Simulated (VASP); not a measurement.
# Si4B2F (Fd-3m) in VASP: single point with PBE

Aim: the single point of Si4B2F with PBE.

Everything below comes from runs of VASP 6.6.1. Logs are shortened: lines on timing, memory, paths and dates and some standing lists are left out, and cuts for length are marked.

## (1) The cell of the first run

The structure is cubic, space group Fd-3m (No. 227). The conventional cell has a = 9.286 Å, b = 9.286 Å, c = 9.286 Å, α = 90.00°, β = 90.00°, γ = 90.00°. Si (site symmetry 3m) is surrounded by 3 B at 2.13 Å and 1 F at 2.37 Å. B (site symmetry -3m) is surrounded by 6 Si at 2.13 Å. Around F (site symmetry -43m) lie 4 Si at 2.37 Å.

The cell was built by a generator and needn't be a form met in nature.

## (2) Single point, PBE (species swapped into the Cr2CdO4 type (Fd-3m, No. 227))

Contents of INCAR:

```
SYSTEM = Si4B2F
  ALGO = Fast
  EDIFF = 1E-6
  ENCUT = 520
  GGA = PE
  ISIF = 2
  ISMEAR = 0
  LASPH = .TRUE.
  LCHARG = .TRUE.
  LELF = .TRUE.
  LREAL = .FALSE.
  LVHAR = .TRUE.
  LWAVE = .FALSE.
  NBANDS = 42
  NELM = 100
  PREC = Accurate
  SIGMA = 0.1
```

Contents of KPOINTS:

```
k-points
0
G
  8 8 8
  0 0 0
```

Contents of POSCAR:

```
Si4B2F
1.0
    0.0000000000      4.6431755591      4.6431755591
    4.6431755591      0.0000000000      4.6431755591
    4.6431755591      4.6431755591      0.0000000000
Si B F
8 4 2
Direct
    0.8974299138      0.8974299138      0.8974299138
    0.9422897415      0.3525700862      0.3525700862
    0.8974299138      0.8974299138      0.3077102585
    0.3525700862      0.9422897415      0.3525700862
    0.3077102585      0.8974299138      0.8974299138
    0.3525700862      0.3525700862      0.3525700862
    0.8974299138      0.3077102585      0.8974299138
    0.3525700862      0.3525700862      0.9422897415
    0.1250000000      0.1250000000      0.1250000000
    0.6250000000      0.1250000000      0.1250000000
    0.1250000000      0.1250000000      0.6250000000
    0.1250000000      0.6250000000      0.1250000000
    0.5000000000      0.5000000000      0.5000000000
    0.7500000000      0.7500000000      0.7500000000
```

Potentials or basis: VASP PAW PBE potentials, release 64 (Si, B, F).

Run with:

```bash
> cat potpaw_PBE.64/Si/POTCAR potpaw_PBE.64/B/POTCAR potpaw_PBE.64/F/POTCAR > POTCAR
> mpirun -np 1 vasp_std > vasp.out
```

OUTCAR:

```text
SYSTEM = Si4B2F
   EDIFF = 1E-6
   ENCUT = 520
   GGA = PE
   ISIF = 2
   ISMEAR = 0
   LASPH = .TRUE.
   LREAL = .FALSE.
   NELM = 100
   PREC = Accurate

 ion  position               nearest neighbor table
   1  0.897  0.897  0.897-  11 2.13  10 2.13  12 2.13  14 2.37   5 2.69   7 2.69   3 2.69
   2  0.942  0.353  0.353-  11 2.13  12 2.13   9 2.13  13 2.37   6 2.69   8 2.69   4 2.69
   3  0.897  0.897  0.308-  10 2.13  12 2.13   9 2.13  14 2.37   5 2.69   7 2.69   1 2.69
   4  0.353  0.942  0.353-  10 2.13  11 2.13   9 2.13  13 2.37   6 2.69   8 2.69   2 2.69
   5  0.308  0.897  0.897-  11 2.13  12 2.13   9 2.13  14 2.37   3 2.69   7 2.69   1 2.69
   6  0.353  0.353  0.353-  11 2.13  10 2.13  12 2.13  13 2.37   4 2.69   8 2.69   2 2.69
   7  0.897  0.308  0.897-  10 2.13  11 2.13   9 2.13  14 2.37   3 2.69   5 2.69   1 2.69
   8  0.353  0.353  0.942-  10 2.13  12 2.13   9 2.13  13 2.37   4 2.69   6 2.69   2 2.69
   9  0.125  0.125  0.125-   2 2.13   3 2.13   4 2.13   5 2.13   7 2.13   8 2.13
  10  0.625  0.125  0.125-   3 2.13   4 2.13   7 2.13   8 2.13   1 2.13   6 2.13
  11  0.125  0.125  0.625-   2 2.13   4 2.13   5 2.13   7 2.13   6 2.13   1 2.13
  12  0.125  0.625  0.125-   2 2.13   3 2.13   5 2.13   8 2.13   6 2.13   1 2.13
  13  0.500  0.500  0.500-   6 2.37   4 2.37   2 2.37   8 2.37
  14  0.750  0.750  0.750-   1 2.37   3 2.37   5 2.37   7 2.37

  LATTYP: Found a face centered cubic cell.
 ALAT       =     9.2863511182

  Lattice vectors:

 A1 = (   0.0000000000,   4.6431755591,   4.6431755591)
 A2 = (   4.6431755591,   0.0000000000,   4.6431755591)
 A3 = (   4.6431755591,   4.6431755591,   0.0000000000)

Analysis of symmetry for initial positions (statically):
=====================================================================
 Subroutine PRICEL returns:
 Original cell was already a primitive cell.

 Routine SETGRP: Setting up the symmetry group for a
 face centered cubic supercell.

 Subroutine GETGRP returns: Found 48 space group operations
 (whereof 24 operations were pure point group operations)
 out of a pool of 48 trial point group operations.

The static configuration has the point symmetry T_d .
 The point group associated with its full space group is O_h .

Analysis of symmetry for dynamics (positions and initial velocities):
=====================================================================
 Subroutine PRICEL returns:
 Original cell was already a primitive cell.

 Routine SETGRP: Setting up the symmetry group for a
 face centered cubic supercell.

 Subroutine GETGRP returns: Found 48 space group operations
 (whereof 24 operations were pure point group operations)
 out of a pool of 48 trial point group operations.

The dynamic configuration has the point symmetry T_d .
 The point group associated with its full space group is O_h .

 Subroutine INISYM returns: Found 48 space group operations
 (whereof 24 operations are pure point group operations),
 and found     1 'primitive' translations

----------------------------------------------------------------------------------------

                                     Primitive cell

  volume of cell :     200.2052

  direct lattice vectors                    reciprocal lattice vectors
     0.000000000  4.643175559  4.643175559    -0.107684922  0.107684922  0.107684922
     4.643175559  0.000000000  4.643175559     0.107684922 -0.107684922  0.107684922
     4.643175559  4.643175559  0.000000000     0.107684922  0.107684922 -0.107684922

  length of vectors
     6.566441848  6.566441848  6.566441848     0.186515757  0.186515757  0.186515757

  position of ions in fractional coordinates (direct lattice)
     0.897429914  0.897429914  0.897429914
     0.942289741  0.352570086  0.352570086
     0.897429914  0.897429914  0.307710259
     0.352570086  0.942289741  0.352570086
     0.307710259  0.897429914  0.897429914
     0.352570086  0.352570086  0.352570086
     0.897429914  0.307710259  0.897429914
     0.352570086  0.352570086  0.942289741
     0.125000000  0.125000000  0.125000000
     0.625000000  0.125000000  0.125000000
     0.125000000  0.125000000  0.625000000
     0.125000000  0.625000000  0.125000000
     0.500000000  0.500000000  0.500000000
     0.750000000  0.750000000  0.750000000

  ion indices of the primitive-cell ions
   primitive index   ion index
[... 29 lines left out ...]

  Length of vectors
     0.023314470  0.023314470  0.023314470

  Shift w.r.t. Gamma in fractional coordinates (k-lattice)
     0.000000000  0.000000000  0.000000000

 Subroutine IBZKPT returns following result:
 ===========================================

 Found     29 irreducible k-points:

 Following reciprocal coordinates:
            Coordinates               Weight
  0.000000  0.000000  0.000000      1.000000
  0.125000  0.000000  0.000000      8.000000
  0.250000  0.000000  0.000000      8.000000
  0.375000  0.000000  0.000000      8.000000
  0.500000  0.000000  0.000000      4.000000
  0.125000  0.125000  0.000000      6.000000
[... 16 lines left out ...]
  0.500000  0.250000  0.125000     48.000000
 -0.375000  0.250000  0.125000     24.000000
 [... further k-points ...]
   k-points           NKPTS =     29   k-points in BZ     NKDIM =     29   number of bands    NBANDS=     42
   number of dos      NEDOS =    301   number of ions     NIONS =     14
   total plane-waves  NPLWV = 125000
   dimension x,y,z NGX =    50 NGY =   50 NGZ =   50
   dimension x,y,z NGXF=   100 NGYF=  100 NGZF=  100
   ions per type =               8   4   2
   NGX,Y,Z   is equivalent  to a cutoff of  12.66, 12.66, 12.66 a.u.
   NGXF,Y,Z  is equivalent  to a cutoff of  25.32, 25.32, 25.32 a.u.
 SYSTEM =  Si4B2F
   PREC   = accura    normal or accurate (medium, high low for compatibility)
   ISTART =      0    job   : 0-new  1-cont  2-samecut
   ICHARG =      2    charge: 1-file 2-atom 10-const
   ISPIN  =      1    spin polarized calculation?
   LNONCOLLINEAR =      F non collinear calculations
   LSORBIT =      F    spin-orbit coupling
   LASPH  =      T    aspherical Exc in radial PAW
   ENCUT  =  520.0 eV  38.22 Ry    6.18 a.u.  12.21 12.21 12.21*2*pi/ulx,y,z
   NELM   =    100;   NELMIN=  2; NELMDL= -5     # of ELM steps
   EDIFF  = 0.1E-05   stopping-criterion for ELM
   LREAL  =      F    real-space projection
   EDIFFG = 0.1E-04   stopping-criterion for IOM
   NSW    =      0    number of steps for IOM
   IBRION =     -1    ionic relax: 0-MD 1-quasi-New 2-CG
   NFREE  =      0    steps in history (QN), initial steepest desc. (CG)
   ISIF   =      2    stress and relaxation
   ISYM   =      2    0-nonsym 1-usesym 2-fastsym
   POTIM  = 0.5000    time-step for ionic-motion
   TEBEG  =    0.0;   TEEND  =   0.0 temperature during run
   PSTRESS=    0.0 pullay stress
   NELECT =      58.0000    total number of electrons
   NUPDOWN=      -1.0000    fix difference up-down
   EMIN   =  10.00;   EMAX   =-10.00  energy-range for DOS
   EFERMI =   0.00;   METHOD = LEGACY
   ISMEAR =     0;   SIGMA  =   0.10  broadening in eV -4-tet -1-fermi 0-gaus
   EFERMI_NEDOS =   21; number of points for ismear=-14 and -15
   IALGO  =     68    algorithm
   IMIX   =      4    mixing-type and parameters
     AMIX     =   0.40;   BMIX     =  1.00
     AMIX_MAG =   1.60;   BMIX_MAG =  1.00
  volume/ion in A,a.u.               =      14.30        96.50
  Fermi-wavevector in a.u.,A,eV,Ry     =   1.083243  2.047032 15.965274  1.173415
  Thomas-Fermi vector in A             =   2.219304
   LORBIT       =      0    0 simple, 1 ext, 2 COOP (PROOUT), +10 PAW based schemes
   GGA     = PE    functional components
   LHFCALC =     F    Hartree Fock is set to
   AEXX    =    0.0000 exact exchange contribution
   IVDW    =     0    specifies the selected vdW correction
   LEPSILON=     F    determine dielectric tensor
   LRPA    =     F    only Hartree local field effects (RPA)
 non-spin polarized calculation
 RMM-DIIS sequential band-by-band and
 Gauss-broadening in eV      SIGMA  =   0.10
  energy-cutoff  :      520.00
  volume of cell :      200.21
 maximum number of plane-waves:      5434
 NGX is ok and might be reduce to    50
   NGX = 25   NGY = 25   NGZ = 25

 number of electron      58.0000013 magnetization

 Free energy of the ion-electron system (eV)
  ---------------------------------------------------
  ext. energy  EPLUGINS =         0.00000000
  ---------------------------------------------------
  free energy    TOTEN  =       -71.82761854 eV

  energy without entropy =      -71.80988341  energy(sigma->0) =      -71.81875098

 E-fermi :   6.2789     XC(G=0): -10.0359

 val. band max:        6.2749010898   @ k =   0.2500   0.2500   0.0000
 cond. band min:       6.2805737791   @ k =   0.5000   0.3750   0.1250
 fundamental gap:      0.0056726893
 Fermi energy:         6.2788693236

 k-point     1 :       0.0000    0.0000    0.0000
  band No.  band energies     occupation
      1     -17.4711      2.00000
      2     -17.4447      2.00000
      3      -7.7921      2.00000
      4      -5.1213      2.00000
      5      -3.4512      2.00000
      6      -3.4512      2.00000
[... 1045 lines left out ...]
     40       9.9602      0.00000
     41      10.7675      0.00000

 [... further k-points ...]

 [bands above 41 left out]

------------------------ aborting loop because EDIFF is reached ----------------------------------------

  FORCE on cell =-STRESS in cart. coord.  units (eV):
  Direction    XX          YY          ZZ          XY          YZ          ZX
  --------------------------------------------------------------------------------------
  -------------------------------------------------------------------------------------
  Total       -0.1098149     -0.1098149     -0.1098149      0.0000000     -0.0000000      0.0000000
  in kB       -0.8788131     -0.8788131     -0.8788131      0.0000000     -0.0000000      0.0000000
  external PRESSURE =      -0.8788131 kB  Pullay stress =       0.0000000 kB

 VOLUME and BASIS-vectors are now :
 -----------------------------------------------------------------------------
  energy-cutoff  :      520.00
  volume of cell :      200.21
      direct lattice vectors                 reciprocal lattice vectors
     0.000000000  4.643175559  4.643175559    -0.107684922  0.107684922  0.107684922
     4.643175559  0.000000000  4.643175559     0.107684922 -0.107684922  0.107684922
     4.643175559  4.643175559  0.000000000     0.107684922  0.107684922 -0.107684922

 POSITION                                       TOTAL-FORCE (eV/Angst)
 -----------------------------------------------------------------------------------
      8.33385      8.33385      8.33385         0.011567      0.011567      0.011567
      3.27409      6.01226      6.01226        -0.011567      0.011567      0.011567
      5.59568      5.59568      8.33385        -0.011567     -0.011567      0.011567
      6.01226      3.27409      6.01226         0.011567     -0.011567      0.011567
      8.33385      5.59568      5.59568         0.011567     -0.011567     -0.011567
      3.27409      3.27409      3.27409        -0.011567     -0.011567     -0.011567
      5.59568      8.33385      5.59568        -0.011567      0.011567     -0.011567
      6.01226      6.01226      3.27409         0.011567      0.011567     -0.011567
      1.16079      1.16079      1.16079         0.000000      0.000000      0.000000
      1.16079      3.48238      3.48238         0.000000      0.000000      0.000000
      3.48238      3.48238      1.16079         0.000000      0.000000      0.000000
      3.48238      1.16079      3.48238         0.000000      0.000000      0.000000
      4.64318      4.64318      4.64318         0.000000      0.000000      0.000000
      6.96476      6.96476      6.96476         0.000000      0.000000      0.000000
 -----------------------------------------------------------------------------------
    total drift:                               -0.000000      0.000000      0.000000

  FREE ENERGIE OF THE ION-ELECTRON SYSTEM (eV)
  ---------------------------------------------------
  free  energy   TOTEN  =       -71.8276185432 eV

  energy  without entropy=      -71.8098834121  energy(sigma->0) =      -71.81875098
```

It took 7.9 min on 1 thread of Intel Xeon Platinum 8559C (Emerald Rapids), shared host; peak memory 0.44 GiB.

What came out:

```yaml
Free_energy: -71.8276 eV
Pressure: -0.1 GPa
Largest_force: 0.020 eV/Å
Band_gap_on_the_k_mesh: none (metal or under the smearing width)
```

Forces in eV/Å, atoms in the order of the input:
```
Si   0.012  0.012  0.012
Si  -0.012  0.012  0.012
Si  -0.012 -0.012  0.012
Si   0.012 -0.012  0.012
Si   0.012 -0.012 -0.012
Si  -0.012 -0.012 -0.012
Si  -0.012  0.012 -0.012
Si   0.012  0.012 -0.012
B    0.000  0.000  0.000
B    0.000  0.000  0.000
B    0.000  0.000  0.000
B    0.000  0.000  0.000
F    0.000  0.000  0.000
F    0.000  0.000  0.000
```
